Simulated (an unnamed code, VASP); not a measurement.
# Mo2CO2 in two plane-wave programs

One calculation is typed for both programs; each brings its own data sets. How far apart do they land? The cell is taken from a series of runs on this material, whose earlier steps may have relaxed, scaled, displaced or heated it; both programs get it as it stands.

Main program and level: unnamed code; plane waves, with VASP 6.6.1 beside it; PBE.

### Step 1. Starting point

The cell holds 5 atoms: 1 C, 2 Mo and 2 O. Cell: a = 2.950 Å, b = 2.950 Å, c = 20.000 Å, α = 90.0°, β = 90.0°, γ = 120.0°. Vacuum lies along c.

### Step 2. VASP: single point, PBE, pair 1

A single point takes one fixed geometry, so differences don't come from the geometry; what else differs is listed under the comparison.

Lines of VASP's logs that name or quote its potential files are left out.

Input file INCAR:

```
SYSTEM = Mo2CO2
PREC = Accurate
ENCUT = 520
EDIFF = 1E-06
NELM = 120
ISMEAR = 0
SIGMA = 0.1
LREAL = .FALSE.
ALGO = Normal
GGA = PE
NBANDS = 28
LASPH = .TRUE.
LORBIT = 11
LWAVE = .FALSE.
LCHARG = .FALSE.
ISIF = 2
LDIPOL = .TRUE.
IDIPOL = 3
DIPOL = 0.5 0.5 0.5
LVHAR = .TRUE.
GGA_COMPAT = .FALSE.
NELMDL = -8
KPAR = 2
```

Input file POSCAR:

```
Mo2CO2
1.0
    2.9500000000      0.0000000000      0.0000000000
   -1.4750000000      2.5547700000      0.0000000000
    0.0000000000      0.0000000000     20.0000000000
C Mo O
1 2 2
Direct
    0.0000000000      0.0000000000      0.5000000000
    0.3333333333      0.6666666667      0.5600000000
    0.6666666667      0.3333333333      0.4400000000
    0.6666666667      0.3333333333      0.6100000000
    0.3333333333      0.6666666667      0.3900000000
```

Input file KPOINTS:

```
Automatic mesh
0
Gamma
9 9 1
0 0 0
```

PAW data sets: C, Mo_sv and O (PBE family, release 64).

Started as:

```bash
$ mpirun -np 2 vasp_std
```

Numbers of over 12 decimals in the logs are rounded to 6 here.

The log of the run:

```text
[banner, memory and clock lines left out]
running    2 mpi-ranks, on    1 nodes
 distrk:  each k-point on    1 cores,    2 groups
 distr:  one band on    1 cores,    1 groups

 POSCAR found type information on POSCAR C MoO
 POSCAR found :  3 types and       5 ions
 LDA part: xc-table for (Slater+PW92), standard interpolation
 POSCAR, INCAR and KPOINTS ok, starting setup
 FFT: planning ... GRIDC
 FFT: planning ... GRID_SOFT
 FFT: planning ... GRID
 WAVECAR not read
 entering main loop
       N       E                     dE             d eps       ncg     rms          rms(c)
DAV:   1     0.457614565079E+03    0.45761E+03   -0.26149E+04   808   0.140E+03
DAV:   2    -0.245647780817E+02   -0.48218E+03   -0.47356E+03   824   0.406E+02
DAV:   3    -0.535314808094E+02   -0.28967E+02   -0.28161E+02   804   0.959E+01
DAV:   4    -0.542570678593E+02   -0.72559E+00   -0.71771E+00   848   0.148E+01
DAV:   5    -0.542695376042E+02   -0.12470E-01   -0.12457E-01   816   0.179E+00
DAV:   6    -0.542698288631E+02   -0.29126E-03   -0.29124E-03   876   0.269E-01
DAV:   7    -0.542698382085E+02   -0.93454E-05   -0.93453E-05   840   0.430E-02
DAV:   8    -0.542698385557E+02   -0.34722E-06   -0.34724E-06   740   0.799E-03    0.613E+01
DAV:   9    -0.453434552933E+02    0.89264E+01   -0.64471E+01   680   0.500E+01    0.143E+01
DAV:  10    -0.450707329477E+02    0.27272E+00   -0.11378E+01   680   0.229E+01    0.154E+01
DAV:  11    -0.445998764178E+02    0.47086E+00   -0.20647E+00   728   0.113E+01    0.171E+00
DAV:  12    -0.445943569536E+02    0.55195E-02   -0.17427E-01   756   0.276E+00    0.519E-01
DAV:  13    -0.445922655663E+02    0.20914E-02   -0.21822E-02   804   0.903E-01    0.227E-01
DAV:  14    -0.445917772857E+02    0.48828E-03   -0.16622E-03   828   0.232E-01    0.114E-01
[...]
DAV:  19    -0.445920275207E+02   -0.82265E-04   -0.11237E-05   716   0.161E-02    0.858E-03
DAV:  20    -0.445920505886E+02   -0.23068E-04   -0.82228E-06   716   0.150E-02    0.291E-03
DAV:  21    -0.445921034216E+02   -0.52833E-04   -0.41499E-06   564   0.662E-03    0.269E-03
DAV:  22    -0.445921141930E+02   -0.10771E-04   -0.61969E-07   536   0.398E-03    0.116E-03
DAV:  23    -0.445921400554E+02   -0.25862E-04   -0.24178E-06   624   0.435E-03    0.137E-03
DAV:  24    -0.445921423235E+02   -0.22681E-05   -0.91886E-08   440   0.169E-03    0.696E-04
DAV:  25    -0.445921462786E+02   -0.39551E-05   -0.22140E-07   488   0.139E-03    0.246E-04
DAV:  26    -0.445921464949E+02   -0.21627E-06   -0.17324E-08   408   0.650E-04
   1 F= -.44592146E+02 E0= -.44580523E+02  d E =-.232469E-01
```

From OUTCAR (step 2):

```text
ion  position               nearest neighbor table
   1  0.000  0.000  0.500-   2 2.08   3 2.08   3 2.08   2 2.08   3 2.08   2 2.08
   2  0.333  0.667  0.560-   4 1.98   4 1.98   4 1.98   1 2.08   1 2.08   1 2.08   3 2.94   3 2.94
                             3 2.94
   3  0.667  0.333  0.440-   5 1.98   5 1.98   5 1.98   1 2.08   1 2.08   1 2.08   2 2.94   2 2.94
                             2 2.94
   4  0.667  0.333  0.610-   2 1.98   2 1.98   2 1.98
   5  0.333  0.667  0.390-   3 1.98   3 1.98   3 1.98

  LATTYP: Found a hexagonal cell.
 ALAT       =     2.9500000000
 C/A-ratio  =     6.7796610169

 Subroutine GETGRP returns: Found 12 space group operations
 (whereof 12 operations were pure point group operations)

The static configuration has the point symmetry D_3d.

 Found     12 irreducible k-points:

   k-points           NKPTS =     12   k-points in BZ     NKDIM =     12   number of bands    NBANDS=     28

   dimension x,y,z NGX =    24 NGY =   24 NGZ =  150
   dimension x,y,z NGXF=    48 NGYF=   48 NGZF=  300

   ENCUT  =  520.0 eV  38.22 Ry    6.18 a.u.   5.49  5.49 37.19*2*pi/ulx,y,z

   NELECT =      44.0000    total number of electrons

 k-points in reciprocal lattice and weights: Automatic mesh
   0.00000000  0.00000000  0.00000000       0.012
   0.11111111  0.00000000  0.00000000       0.074
   0.22222222  0.00000000  0.00000000       0.074
   0.33333333  0.00000000  0.00000000       0.074
   0.44444444  0.00000000  0.00000000       0.074
   0.11111111  0.11111111  0.00000000       0.074
   0.22222222  0.11111111  0.00000000       0.148
   0.33333333  0.11111111  0.00000000       0.148
   0.44444444  0.11111111  0.00000000       0.074
   0.22222222  0.22222222  0.00000000       0.074
   0.33333333  0.22222222  0.00000000       0.148
   0.33333333  0.33333333  0.00000000       0.025

 dipolmoment           0.000000      0.000000     -0.000000 electrons x Angstroem

 average (electrostatic) potential at core
       1 -55.4075       2 -82.9877       3 -82.9877       4 -76.8419       5 -76.8419

 E-fermi :   0.2111

 k-point     1 :       0.0000    0.0000    0.0000
  band No.  band energies     occupation
    ...
     21      -1.9363      2.00000
     22      -1.9363      2.00000
     23      -0.5565      2.00000
     24       0.0007      1.99708
     25       0.0007      1.99708
     26       2.2547      0.00000
     27       2.5238      0.00000
     28       2.5238      0.00000

 k-point     2 :       0.1111    0.0000    0.0000
  band No.  band energies     occupation
    ...
     20      -2.8584      2.00000
     21      -1.6199      2.00000
     22      -0.9901      2.00000
     23      -0.3147      2.00000
     24       0.2151      0.95561
     25       0.3852      0.01381
     26       2.2293      0.00000
     27       2.4554      0.00000
     28       2.6374      0.00000

 k-point     3 :       0.2222    0.0000    0.0000
  band No.  band energies     occupation
    ...
     18      -5.2826      2.00000
     19      -3.9495      2.00000
     20      -3.2605      2.00000
     21      -1.8423      2.00000
     22      -0.4634      2.00000
     23       0.4327      0.00173
     24       0.8597      0.00000
     25       1.1032      0.00000
     26       2.1301      0.00000
     27       2.8035      0.00000
    ...

  Total       13.8357315     13.8356780      8.7185994      0.0000000      0.0000000      0.0000000
  in kB      147.0648515    147.0642826     92.6730564      0.0000000      0.0000000      0.0000000
  external PRESSURE =     128.9340635 kB  Pullay stress =       0.0000000 kB

  energy-cutoff  :      520.00
  volume of cell :      150.73
      direct lattice vectors                 reciprocal lattice vectors
     2.950000000  0.000000000  0.000000000     0.338983051  0.195712334  0.000000000
    -1.475000000  2.554770000  0.000000000     0.000000000  0.391424668  0.000000000
     0.000000000  0.000000000 20.000000000     0.000000000  0.000000000  0.050000000

 POSITION                                       TOTAL-FORCE (eV/Angst)
 -----------------------------------------------------------------------------------
      0.00000      0.00000     10.00000        -0.000000      0.000000     -0.000000
     -0.00000      1.70318     11.20000        -0.000000     -0.000000     -2.191713
      1.47500      0.85159      8.80000        -0.000000      0.000000      2.191713
      1.47500      0.85159     12.20000        -0.000000      0.000000      3.191995
     -0.00000      1.70318      7.80000         0.000000     -0.000000     -3.191995
 -----------------------------------------------------------------------------------
    total drift:                               -0.000000      0.000000      0.000000

  FREE ENERGIE OF THE ION-ELECTRON SYSTEM (eV)
  ---------------------------------------------------
  free  energy   TOTEN  =       -44.5921464949 eV

  energy  without entropy=      -44.5688995480  energy(sigma->0) =      -44.58052302

 vacuum level on the upper side and lower side of the slab         5.401         5.401

 total charge
# of ion       s       p       d       tot
------------------------------------------
    1        0.903   1.655   0.000   2.558
    2        2.324   6.321   4.041  12.686
    3        2.324   6.321   4.041  12.686
    4        1.579   3.496   0.000   5.075
    5        1.579   3.496   0.000   5.075
--------------------------------------------------
tot          8.709  21.289   8.083  38.080

[... 3 further parts left out ...]
```

The run ends at a pressure of 12.89 GPa, with forces up to 3.2 eV/Å.

### Step 3. The unnamed code: single point, PBE, pair 1

The unnamed code runs on its PAW soft_1 files.

The same cell, functional, mesh and smearing now go to the unnamed code, which takes its cutoff from its data sets.

Input file input.yaml:

```yaml
crystal:
  lattice:
    - [2.95, 0.0, 0.0]
    - [-1.475, 2.55477, 0.0]
    - [0.0, 0.0, 20.0]
  atoms:
    - { symbol: C, position: [0.0, 0.0, 0.5] }
    - { symbol: Mo, position: [0.333333, 0.666667, 0.56] }
    - { symbol: Mo, position: [0.666667, 0.333333, 0.44] }
    - { symbol: O, position: [0.666667, 0.333333, 0.61] }
    - { symbol: O, position: [0.333333, 0.666667, 0.39] }
  periodic: [true, true, false]
kpoints:
  mp_grid: { grid: [9, 9, 1] }
hamiltonian:
  xc: pbe
  pseudopotentials: { kind: paw, paw: { folder: soft_1 } }
scf:
  occupations: { method: gaussian, width: 0.1 }
output:
  forces: true
  stress: true
  eigenvalues: true
```

Started as:

```bash
$ dft run input.yaml --threads 4 --pin off --max-ram 16384MiB --backend cpu --events-out ev --progress --plain --runs-dir out
```

The log of the run:

```text
Warning: crystal.periodic: the lattice vector that does not repeat stood 0.000° off the slab's normal, 20.000 Å along it as the deck builds it. The run solves the slab on a vector along the normal, 32.600 Å long, with every atom where it was (on the deck's vector they left 15.60 Å outside them, and the widest stretch free of ions among them is 1.20 Å). A fractional position that the run reports is one of the run's ce [...]
Warning: the atoms were moved onto the symmetric positions of the space group found under crystal.symmetry.tolerance 1.0e-5 (fractional; no operation is sought that the atoms, as they stand in a round, miss by more than twice it, and no atom is moved by as much as it), and the run uses the moved positions. Before a round's move an operation carried an atom to 2.95e-6 Å from where it should land, the largest such dist [...]
crystal.periodic: the lattice vector that does not repeat stood 0.000° off the slab's normal, 20.000 Å along it as the deck builds it. The run solves the slab on a vector along the normal, 32.600 Å long, with every atom where it was (on the deck's vector they left 15.60 Å outside them, and the widest stretch free of ions among them is 1.20 Å). A fractional position that the run reports is one of the run's cell, which [...]
Engine: dft, aarch64-unknown-linux-gnu
Pseudopotentials: kind: paw
Pseudopotential: C, paw, valence charge 4, recommended cutoff 420 eV (normal), soft_1/C.paw
Pseudopotential: Mo, paw, valence charge 14, recommended cutoff 420 eV (normal), soft_1/Mo.paw
Pseudopotential: O, paw, valence charge 6, recommended cutoff 420 eV (normal), soft_1/O.paw
Functional definition: PBE
  parameter kappa = 0.804
  parameter beta = 0.066725
  exchange = pbe_x(kappa = kappa, mu = beta*pi^2/3)
  correlation = pbe_c(beta = beta)
Crystal: 5 atoms, lattice volume = 245.692 Å³
Basis set: ecut = 420 eV, 4717 PW (Γ), exchange–correlation on 40×40×450 points (8 copies of the dense FFT grid, shifted against one another)
Bands: 27, of which v1, the nominal top of the filled ones, is band 22 counted from 1 (21 counted from 0)
Symmetry: 12 space group operations
Space group: P-3m1 (ITA 164), of the structure as read, at distance tolerance 6.3e-5 Å
k-points: 12 of 81
Non-local potential: C, projectors of the file, l = 0: 2, l = 1: 2, l = 2: 1
Non-local potential: Mo, projectors of the file, l = 0: 3, l = 1: 2, l = 2: 2, l = 3: 1
Non-local potential: O, projectors of the file, l = 0: 2, l = 1: 2, l = 2: 1
PAW form: soft (Blöchl's): semilocal exchange-correlation on the pseudo side does not see the compensation charge
PAW one-centre angular grid: C, 110 points (default); XC on 64 Gauss nodes
PAW one-centre angular grid: Mo, 590 points (default); XC on 64 Gauss nodes
PAW one-centre angular grid: O, 110 points (default); XC on 64 Gauss nodes
Initial density: superposition of atomic densities (neutral atoms: chi_scale 0, normalization atom)
Initial wavefunctions: pseudopotential atomic-orbital guess
Functional: x = pbe(κ = 0.804, μ = 0.219515), c = pbe(β = 0.066725)
SCF iter   1: F=—  HF=-11305.940128 eV  |F-HF|=—  |Δ(HF+E_count)|=         —  Δρ=1.12e-1  dr2=3.67e1  ethr=3.10e-3  ⟨swp⟩=13.8  Hψ=2675  notcnv=0
preconditioner: auto → LDOS  [insulator: Δε(μ)=0.159 eV  Ē_g=11.612 eV  σ=0.100 eV  W_gap=0.68  n_scr=20 (ndim 8)  ℏωp=12.5 eV  f_vac=0.765  D(μ)=1.74/eV (n_scr^D=10)  ε∞_Penn≈2.2  β→1.0]
SCF iter   2: F=—  HF=-11301.613110 eV  |F-HF|=—  |Δ(HF+E_count)|=    4.33e0  Δρ=1.10e-1  dr2=2.61e1  ethr=3.10e-3  ⟨swp⟩=6.7  Hψ=1362  notcnv=0  defer=5
SCF iter   3: F=—  HF=-11296.733619 eV  |F-HF|=—  |Δ(HF+E_count)|=    4.88e0  Δρ=1.82e-2  dr2=1.02e0  ethr=3.10e-3  ⟨swp⟩=5.1  Hψ=1212  notcnv=0
SCF iter   4: F=—  HF=-11296.564150 eV  |F-HF|=—  |Δ(HF+E_count)|=   1.69e-1  Δρ=7.80e-3  dr2=2.00e-1  ethr=2.31e-3  ⟨swp⟩=2.2  Hψ=525  notcnv=0  defer=2
SCF iter   5: F=—  HF=-11296.539761 eV  |F-HF|=—  |Δ(HF+E_count)|=   2.44e-2  Δρ=1.93e-3  dr2=7.52e-3  ethr=4.55e-4  ⟨swp⟩=3.5  Hψ=814  notcnv=0  defer=2
SCF iter   6: F=—  HF=-11296.539605 eV  |F-HF|=—  |Δ(HF+E_count)|=   1.56e-4  Δρ=6.05e-4  dr2=6.51e-4  ethr=1.71e-5  ⟨swp⟩=3.5  Hψ=799  notcnv=0  defer=2
SCF iter   7: F=—  HF=-11296.539712 eV  |F-HF|=—  |Δ(HF+E_count)|=   1.07e-4  Δρ=1.74e-4  dr2=6.36e-5  ethr=1.48e-6  ⟨swp⟩=3.6  Hψ=783  notcnv=0  defer=2
SCF iter   8: F=—  HF=-11296.539656 eV  |F-HF|=—  |Δ(HF+E_count)|=   5.62e-5  Δρ=6.40e-5  dr2=1.05e-5  ethr=1.45e-7  ⟨swp⟩=4.2  Hψ=855  notcnv=0  defer=2
SCF iter   9: F=—  HF=-11296.539655 eV  |F-HF|=—  |Δ(HF+E_count)|=   5.90e-7  Δρ=1.26e-5  dr2=4.39e-7  ethr=2.39e-8  ⟨swp⟩=3.9  Hψ=778  notcnv=0  defer=2
SCF iter  10: F=-11296.539655 eV  HF=-11296.539655 eV  |F-HF|=5.38e-8  |Δ(HF+E_count)|=   1.84e-7  Δρ=2.40e-6  dr2=1.32e-8  ethr=2.27e-10  ⟨swp⟩=14.7  Hψ=2512  notcnv=0
SCF 1 converged in 10 iterations: F = -11296.539655 eV  dr2 = 1.32e-8
  greatest PAW one-centre occupation: 0.999 electrons in one spin orbital (limit 2), on the Mo atom at site 2 (counted from 0), in its partial waves of l = 0
SCF converged after 10 iterations
Free energy (F): -11296.539655 eV
Harris-Foulkes:  -11296.539655 eV  (|F-HF|=5.38e-8)
Internal energy: -11296.516341 eV  (E = F + TS)
E sigma→0 (E₀):  -11296.527998 eV
Entropy (-TS):   -0.023314 eV (-4.663 meV/atom)
Fermi energy:    -5.162698 eV
--- Per-component energies (eV) ---
  E_band       = -1139.910190
  E_kinetic    = 1285.248798
  E_local      = -149873.177244  (includes V_loc(G=0)·N_el)
  E_nonlocal   = 424.386798
  E_hartree    = 74061.661617
  E_xc         = -547.246486
  E_vxc        = -686.352236  (∫ρ·V_xc dr)
  E_paw        = -6848.991897  (= ΣΔE_a)
  E_vpaw       = -413.353339  (= ΣTr[D̂ρ^β])
  E_aug_tail   = 0.001642  (compensation charges beyond the density's cutoff)
  E_ewald      = 70201.600431
  E_smearing   = -0.023314  (= −TS)
  E_closure    = -0.000000  (closes the sum)
  Σ components = -11296.539655   (vs F -11296.539655, Δ=0.00e0)
--- Forces (eV/Å), atoms counted from 1 ---
  atom   1  C      0.00000000     0.00000000     0.00000000
  atom   2  Mo     0.00000000    -0.00000000    -2.17452944
  atom   3  Mo     0.00000000     0.00000000     2.17452944
  atom   4  O     -0.00000000    -0.00000000     3.14861914
  atom   5  O     -0.00000000     0.00000000    -3.14861914
  max |Σ_I F_I| component: 4.44e-16 eV/Å
--- 2D stress c σ (N/m, compression-positive) ---
       28.758941       0.000000       0.000000
       -0.000000      28.758941       0.000000
        0.000000       0.000000       0.000000
  P = ½ c Tr σ = 28.7589 N/m
--- Band table (eV; the first three rows and the last of 12) ---
  k-point 0: bands = [... 18 lower, -7.7037, -7.7037, -7.3019, -7.3019, -5.9232, -5.3724, -5.3724, -3.1221, ... 1 higher]
  k-point 1: bands = [... 18 lower, -8.6736, -8.2259, -6.9862, -6.3569, -5.6812, -5.1581, -4.9877, -3.1477, ... 1 higher]
  k-point 2: bands = [... 18 lower, -9.3200, -8.6332, -7.2117, -5.8331, -4.9389, -4.5106, -4.2713, -3.2474, ... 1 higher]
  k-point 11: bands = [... 18 lower, -10.1001, -10.1001, -5.9446, -5.3723, -5.3723, -3.5226, -3.5226, -3.4928, ... 1 higher]
```

It took 2.5 s on 4 threads of Arm Neoverse V1, shared host; peak memory 0.56 GiB.

### Step 4. Comparison

Known differences besides the potentials themselves: the unnamed code cuts the interaction across the vacuum, VASP repeats the sheet with a dipole correction (LDIPOL); the cutoff is 420 eV in the unnamed code and 520 eV in VASP. Total energies have different zeros and are not compared.

Forces (eV/Å; atoms numbered as in POSCAR):

```csv
atom,"unnamed code x, y, z","VASP x, y, z"
C1,"0.000, 0.000, 0.000","0.000, 0.000, 0.000"
Mo2,"0.000, 0.000, -2.175","0.000, 0.000, -2.192"
Mo3,"0.000, 0.000, 2.175","0.000, 0.000, 2.192"
O4,"0.000, 0.000, 3.149","0.000, 0.000, 3.192"
O5,"0.000, 0.000, -3.149","0.000, 0.000, -3.192"
```

The forces differ by 17 meV/Å r.m.s., which is 1.2 % of the r.m.s. force of 1.414 eV/Å (both taken over all components). Where the cell holds vacuum, a pressure given here is an average over it and none of the material.

[end of part 1 of 2]

[Lines on the potential files, build, host, timing and source positions are cut from VASP's logs without a mark.]

[Logs are printed without paths, hosts, clocks, repeated set-up lines and the standing remarks that a program may print on its own settings, such as how far it seeks lower states.]

[Hosts, paths, dates, database ids (printed as entryN), source tags and the programs' standing remarks are cut or masked in the printed files.]

[VASP runs that did not converge can be left out without a line of their own.]
